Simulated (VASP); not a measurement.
```
CELL_PARAMETERS angstrom
      1.61896    -2.80413     0.00000
      1.61896     2.80413     0.00000
      0.00000     0.00000     5.22377
ATOMIC_POSITIONS crystal
  Zn 0.66667 0.33333 0.50153
  Zn 0.33333 0.66667 0.00153
  O  0.66667 0.33333 0.88047
  O  0.33333 0.66667 0.38047
```

Level of theory: PBEsol GGA, VASP's PBE PAW potentials (set 64) (plane waves; VASP). Settings: 520 eV cut-off, 14×14×8 Γ-centred mesh, Gaussian smearing of 0.010 eV, potentials Zn O.

The dielectric response may not be converged in the k-mesh; for small gaps it tends to come out too large.

Question: The job: ZnO (wurtzite), 4 atoms, PBEsol, DFPT for ε, Born charges and Γ modes, 520 eV, 14×14×8 Γ-centred mesh. Roughly how much core time does it take on a busy server core?

Answer: About 50 core-minutes (one run on a shared machine, a rough figure). It had 120 irreducible k-points, 22 bands, up to 1300 plane waves and 184 electronic steps.

The compound is ZnO in the wurtzite structure. It was relaxed first.
